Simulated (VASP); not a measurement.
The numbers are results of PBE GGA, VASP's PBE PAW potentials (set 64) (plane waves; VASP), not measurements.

The input files of a VASP run:

### INCAR
```
SYSTEM = AlRu
PREC = Accurate
ENCUT = 300
EDIFF = 1E-6
NELM = 100
ALGO = Normal
LREAL = .FALSE.
LASPH = .TRUE.
ISMEAR = 1
SIGMA = 0.1
GGA = PE
LMAXMIX = 4
LWAVE = .FALSE.
LCHARG = .FALSE.
ISIF = 2
LDIPOL = .TRUE.
IDIPOL = 3
DIPOL = 0.5 0.5 0.5
```

### POSCAR
```
AlRu
1
    3.0426240000     0.0000000000     0.0000000000
    0.0000000000     3.0426240000     0.0000000000
    0.0000000000     0.0000000000    15.4650020000
Al Ru
4 4
Direct
  0.5000000000   0.5000000000   0.1616550000
  0.5000000000   0.5000000000   0.3549940000
  0.5000000000   0.5000000000   0.5483350000
  0.5000000000   0.5000000000   0.7416740000
  0.0000000000   0.0000000000   0.2583260000
  0.0000000000   0.0000000000   0.4516650000
  0.0000000000   0.0000000000   0.6450060000
  0.0000000000   0.0000000000   0.8383450000
```

**KPOINTS**
```
K-points
0
gamma
 11 11 1
0 0 0
```

POTCAR, in this order: Al Ru_pv (PBE.64 set). Program: vasp_std.

What VASP printed:

**OSZICAR**
```
...
DAV:  12    -0.145803399627E+03    0.88285E+00   -0.22377E+00  1960   0.594E+00    0.986E+02
DAV:  13    -0.229897443376E+03   -0.84094E+02   -0.27934E+02  2368   0.577E+01    0.103E+03
DAV:  14    -0.272805750800E+03   -0.42908E+02   -0.67662E+01  2144   0.196E+01    0.104E+03
DAV:  15    -0.243839246308E+03    0.28967E+02   -0.13367E+02  2056   0.243E+01    0.106E+03
DAV:  16    -0.248605595350E+03   -0.47663E+01   -0.42852E+00  1992   0.523E+00    0.106E+03
DAV:  17    -0.196831925958E+03    0.51774E+02   -0.15683E+02  2352   0.225E+01    0.108E+03
DAV:  18    -0.301416270918E+03   -0.10458E+03   -0.28228E+02  2264   0.260E+01    0.111E+03
DAV:  19    -0.308927814817E+03   -0.75115E+01   -0.42369E+01  2040   0.225E+01    0.115E+03
DAV:  20    -0.290813275251E+03    0.18115E+02   -0.61396E+00  2016   0.581E+00    0.114E+03
DAV:  21    -0.288157104751E+03    0.26562E+01   -0.32725E-01  2128   0.136E+00    0.114E+03
DAV:  22    -0.280941771116E+03    0.72153E+01   -0.56832E+00  1976   0.721E+00    0.113E+03
DAV:  23    -0.291993551945E+03   -0.11052E+02   -0.37230E+00  1992   0.728E+00    0.114E+03
DAV:  24    -0.300299057223E+03   -0.83055E+01   -0.10647E+00  2024   0.330E+00    0.115E+03
DAV:  25    -0.303530157045E+03   -0.32311E+01   -0.47706E-01  1968   0.231E+00    0.115E+03
DAV:  26    -0.272668874883E+03    0.30861E+02   -0.56757E+00  1960   0.106E+01    0.113E+03
DAV:  27    -0.256759967379E+03    0.15909E+02   -0.20042E+00  2120   0.594E+00    0.111E+03
DAV:  28    -0.224757649398E+03    0.32002E+02   -0.11276E+01  2040   0.133E+01    0.109E+03
DAV:  29    -0.224282347675E+03    0.47530E+00   -0.35792E-01  2008   0.208E+00    0.109E+03
DAV:  30    -0.238735848630E+03   -0.14454E+02   -0.13216E+01  1984   0.944E+00    0.108E+03
DAV:  31    -0.236726868386E+03    0.20090E+01   -0.97945E-01  2016   0.218E+00    0.108E+03
DAV:  32    -0.240354006504E+03   -0.36271E+01   -0.31748E-01  2072   0.181E+00    0.108E+03
DAV:  33    -0.257398160306E+03   -0.17044E+02   -0.17883E+01  2152   0.135E+01    0.109E+03
DAV:  34    -0.231859890867E+03    0.25538E+02   -0.22654E+01  2080   0.106E+01    0.110E+03
DAV:  35    -0.255867692700E+03   -0.24008E+02   -0.50730E+01  2088   0.199E+01    0.117E+03
DAV:  36    -0.244350166176E+03    0.11518E+02   -0.34200E+01  2016   0.168E+01    0.117E+03
DAV:  37    -0.240310565762E+03    0.40396E+01   -0.28023E+00  1936   0.451E+00    0.118E+03
DAV:  38    -0.259664232799E+03   -0.19354E+02   -0.61143E+00  1984   0.905E+00    0.116E+03
DAV:  39    -0.256936259712E+03    0.27280E+01   -0.11832E+01  2000   0.106E+01    0.113E+03
DAV:  40    -0.268847763899E+03   -0.11912E+02   -0.85957E+00  2048   0.753E+00    0.112E+03
DAV:  41    -0.271300963517E+03   -0.24532E+01   -0.22130E+01  2016   0.197E+00    0.138E+03
DAV:  42    -0.219440704594E+03    0.51860E+02   -0.24686E+01  2048   0.159E+01    0.111E+03
DAV:  43    -0.257371505596E+03   -0.37931E+02   -0.12469E+01  1968   0.110E+01    0.135E+03
DAV:  44    -0.232723426417E+03    0.24648E+02   -0.49538E+01  2048   0.826E+00    0.111E+03
DAV:  45    -0.262631578027E+03   -0.29908E+02   -0.11275E+01  1992   0.139E+01    0.110E+03
DAV:  46    -0.271683789586E+03   -0.90522E+01   -0.10626E+01  2120   0.712E+00    0.115E+03
DAV:  47    -0.265195996121E+03    0.64878E+01   -0.24388E+00  1960   0.426E+00    0.121E+03
DAV:  48    -0.265480719444E+03   -0.28472E+00   -0.28746E+00  1968   0.103E+00    0.145E+03
DAV:  49    -0.254961216304E+03    0.10520E+02   -0.88781E-01  2008   0.315E+00    0.140E+03
DAV:  50    -0.254835764669E+03    0.12545E+00   -0.72326E+00  2016   0.247E+00    0.110E+03
DAV:  51    -0.396041903710E+03   -0.14121E+03   -0.22313E+03  2680   0.160E+02    0.109E+03
DAV:  52    -0.348681694110E+03    0.47360E+02   -0.28249E+03  2680   0.124E+02    0.547E+02
DAV:  53    -0.338311115299E+03    0.10371E+02   -0.43291E+02  2128   0.630E+01    0.100E+03
DAV:  54    -0.349450350004E+03   -0.11139E+02   -0.41083E+01  2064   0.158E+01    0.126E+03
DAV:  55    -0.404093950551E+03   -0.54644E+02   -0.47861E+01  1904   0.271E+01    0.103E+03
DAV:  56    -0.665008591755E+03   -0.26091E+03   -0.13261E+03  2368   0.945E+01    0.142E+03
DAV:  57    -0.757635377420E+03   -0.92627E+02   -0.15284E+02  1872   0.447E+01    0.142E+03
DAV:  58    -0.440451613072E+03    0.31718E+03   -0.24669E+02  2152   0.898E+01    0.186E+02
DAV:  59    -0.149864844870E+03    0.29059E+03   -0.21595E+03  2912   0.117E+02    0.963E+02
DAV:  60    -0.113420044974E+03    0.36445E+02   -0.31401E+02  2160   0.537E+01    0.978E+02
DAV:  61    -0.126225539318E+03   -0.12805E+02   -0.98971E+01  2024   0.371E+01    0.711E+01
DAV:  62    -0.112250027757E+03    0.13976E+02   -0.61944E+01  2048   0.266E+01    0.719E+01
DAV:  63    -0.123973419230E+03   -0.11723E+02   -0.10062E+02  2184   0.231E+01    0.879E+01
DAV:  64    -0.131143891164E+03   -0.71705E+01   -0.20821E+01  2024   0.139E+01    0.823E+01
DAV:  65    -0.118732126781E+03    0.12412E+02   -0.10978E+01  2088   0.117E+01    0.668E+01
DAV:  66    -0.132556333000E+03   -0.13824E+02   -0.57315E+01  2152   0.324E+01    0.596E+01
DAV:  67    -0.131822205641E+03    0.73413E+00   -0.35919E+00  2032   0.676E+00    0.591E+01
DAV:  68    -0.133014032443E+03   -0.11918E+01   -0.20440E-01  2480   0.169E+00    0.598E+01
DAV:  69    -0.106240682366E+03    0.26773E+02   -0.35617E+01  2040   0.166E+01    0.507E+01
DAV:  70    -0.102463691296E+03    0.37770E+01   -0.20911E+01  1960   0.207E+01    0.492E+01
DAV:  71    -0.128237074564E+03   -0.25773E+02   -0.17597E+02  2048   0.487E+01    0.617E+01
DAV:  72    -0.122566101818E+03    0.56710E+01   -0.35293E+01  2056   0.261E+01    0.657E+01
DAV:  73    -0.113745450338E+03    0.88207E+01   -0.17933E+01  1952   0.167E+01    0.604E+01
DAV:  74    -0.101158547743E+03    0.12587E+02   -0.55974E+00  2072   0.131E+01    0.593E+01
DAV:  75    -0.959663604333E+02    0.51922E+01   -0.23459E+00  2224   0.451E+00    0.566E+01
DAV:  76    -0.877122434162E+02    0.82541E+01   -0.26801E+01  2024   0.178E+01    0.617E+01
DAV:  77    -0.921617814051E+02   -0.44495E+01   -0.20689E+00  2008   0.598E+00    0.621E+01
DAV:  78    -0.928528633891E+02   -0.69108E+00   -0.64348E-01  2088   0.379E+00    0.612E+01
DAV:  79    -0.907382239721E+02    0.21146E+01   -0.22031E-01  2016   0.250E+00    0.606E+01
DAV:  80    -0.866240736610E+02    0.41142E+01   -0.16548E+00  1944   0.576E+00    0.597E+01
DAV:  81    -0.107214654334E+03   -0.20591E+02   -0.59240E+02  2824   0.663E+01    0.704E+01
DAV:  82    -0.885239873860E+02    0.18691E+02   -0.75752E+01  2056   0.230E+01    0.644E+01
DAV:  83    -0.888147614214E+02   -0.29077E+00   -0.41286E+00  2008   0.533E+00    0.651E+01
DAV:  84    -0.889254991460E+02   -0.11074E+00   -0.42289E-01  2136   0.212E+00    0.654E+01
DAV:  85    -0.848750566862E+02    0.40504E+01   -0.10827E+00  2096   0.354E+00    0.627E+01
DAV:  86    -0.817901319440E+02    0.30849E+01   -0.18559E+01  1896   0.259E+01    0.620E+01
DAV:  87    -0.742471225705E+02    0.75430E+01   -0.83832E+00  2096   0.105E+01    0.514E+01
DAV:  88    -0.742270644543E+02    0.20058E-01   -0.92643E-01  1912   0.267E+00    0.522E+01
DAV:  89    -0.759505438831E+02   -0.17235E+01   -0.29534E-01  2184   0.164E+00    0.537E+01
DAV:  90    -0.810408616611E+02   -0.50903E+01   -0.32279E+00  1800   0.598E+00    0.554E+01
DAV:  91    -0.131547825912E+03   -0.50507E+02   -0.11250E+02  2272   0.257E+01    0.855E+01
DAV:  92    -0.107576036213E+03    0.23972E+02   -0.30834E+01  2056   0.130E+01    0.727E+01
DAV:  93    -0.816653322465E+02    0.25911E+02   -0.26350E+01  2032   0.166E+01    0.469E+01
DAV:  94    -0.100074703973E+03   -0.18409E+02   -0.12961E+01  1816   0.161E+01    0.557E+01
DAV:  95    -0.101528722371E+03   -0.14540E+01   -0.97462E-01  2104   0.359E+00    0.127E+02
DAV:  96    -0.104043630124E+03   -0.25149E+01   -0.52081E+00  2128   0.699E+00    0.349E+02
DAV:  97    -0.103839806567E+03    0.20382E+00   -0.70256E-01  2080   0.165E+00    0.602E+02
DAV:  98    -0.104239328770E+03   -0.39952E+00   -0.26624E-01  2000   0.838E-01    0.816E+02
DAV:  99    -0.104356636353E+03   -0.11731E+00   -0.13087E-01  2048   0.507E-01    0.869E+02
DAV: 100    -0.104600564065E+03   -0.24393E+00   -0.63775E-02  2040   0.704E-01
   1 F= -.10460056E+03 E0= -.10460160E+03  d E =0.310179E-02
```

### OUTCAR
```
------------------------ aborting loop EDIFF was not reached (unconverged)  ----------------------------
  FORCE on cell =-STRESS in cart. coord.  units (eV):
  Direction    XX          YY          ZZ          XY          YZ          ZX
  --------------------------------------------------------------------------------------
  Total     1594.1991851   1594.1991851  -1073.7534399      0.0000000      0.0000000     -0.0000000
  in kB    17840.4831424  17840.4831424 -12016.2400804      0.0000000      0.0000000     -0.0000000
  external PRESSURE =    7888.2420681 kB  Pullay stress =       0.0000000 kB
  volume of cell :      143.17
      direct lattice vectors                 reciprocal lattice vectors
     3.042624000  0.000000000  0.000000000     0.328663680  0.000000000  0.000000000
     0.000000000  3.042624000  0.000000000     0.000000000  0.328663680  0.000000000
     0.000000000  0.000000000 15.465002000     0.000000000  0.000000000  0.064662132
 POSITION                                       TOTAL-FORCE (eV/Angst)
 -----------------------------------------------------------------------------------
      1.52131      1.52131      2.49999         0.000000     -0.000000     -1.874200
      1.52131      1.52131      5.48998         0.000000     -0.000000     -0.576082
      1.52131      1.52131      8.48000         0.000000     -0.000000      0.449186
      1.52131      1.52131     11.46999         0.000000     -0.000000     -8.168007
      0.00000      0.00000      3.99501         0.000000     -0.000000      1.877045
      0.00000      0.00000      6.98500         0.000000     -0.000000     -2.041787
      0.00000      0.00000      9.97502         0.000000      0.000000      1.732875
      0.00000      0.00000     12.96501         0.000000      0.000000      8.600970
 -----------------------------------------------------------------------------------
    total drift:                               -0.000000      0.000000    -13.525112
  FREE ENERGIE OF THE ION-ELECTRON SYSTEM (eV)
  ---------------------------------------------------
  free  energy   TOTEN  =      -104.6005640651 eV

  energy  without entropy=     -104.6036658600  energy(sigma->0) =     -104.60159800
```
(Selected blocks of OUTCAR.)

File stdout:
```
...
 -1.586995638803755E-004
DAV: 100    -0.104600564065E+03   -0.24393E+00   -0.63775E-02  2040   0.704E-01

 -----------------------------------------------------------------------------
|                                                                             |
|           W    W    AA    RRRRR   N    N  II  N    N   GGGG   !!!           |
|           W    W   A  A   R    R  NN   N  II  NN   N  G    G  !!!           |
|           W    W  A    A  R    R  N N  N  II  N N  N  G       !!!           |
|           W WW W  AAAAAA  RRRRR   N  N N  II  N  N N  G  GGG   !            |
|           WW  WW  A    A  R   R   N   NN  II  N   NN  G    G                |
|           W    W  A    A  R    R  N    N  II  N    N   GGGG   !!!           |
|                                                                             |
|     The minimum charge density times volume of the cell along the axis      |
|     of the dipole correction is larger 1E-1, which could mean that your     |
|     workfunction is not accurate as there is no field free region in        |
|     your cell. Please consider either increasing the size of your cell      |
|     along the dipole correction (vacuum dimension) or perhaps               |
|     increasing the precision of your calculation.                           |
|                                                                             |
 -----------------------------------------------------------------------------

 -----------------------------------------------------------------------------
|                                                                             |
|           W    W    AA    RRRRR   N    N  II  N    N   GGGG   !!!           |
|           W    W   A  A   R    R  NN   N  II  NN   N  G    G  !!!           |
|           W    W  A    A  R    R  N N  N  II  N N  N  G       !!!           |
|           W WW W  AAAAAA  RRRRR   N  N N  II  N  N N  G  GGG   !            |
|           WW  WW  A    A  R   R   N   NN  II  N   NN  G    G                |
|           W    W  A    A  R    R  N    N  II  N    N   GGGG   !!!           |
|                                                                             |
|     The electronic self-consistency was not achieved in the given           |
|     number of steps (NELM). The forces and other quantities evaluated       |
|     might not be reliable so examine the results carefully. If you find     |
|     spurious results, we suggest increasing NELM, if you were close to      |
|     convergence or switching to a different ALGO or adjusting the           |
|     density mixing parameters otherwise.                                    |
|                                                                             |
 -----------------------------------------------------------------------------

   1 F= -.10460056E+03 E0= -.10460160E+03  d E =0.310179E-02
```

Convergence was not reached.

The energy swung by many eV between steps for most of the run and had still not settled at the last step, so the printed energy, forces and stress mean nothing physical. The vacuum is only about 5 Å wide, and VASP warns that it may hold no field-free region for the dipole correction.

The cell is a sheet with vacuum, built from a generated structure.
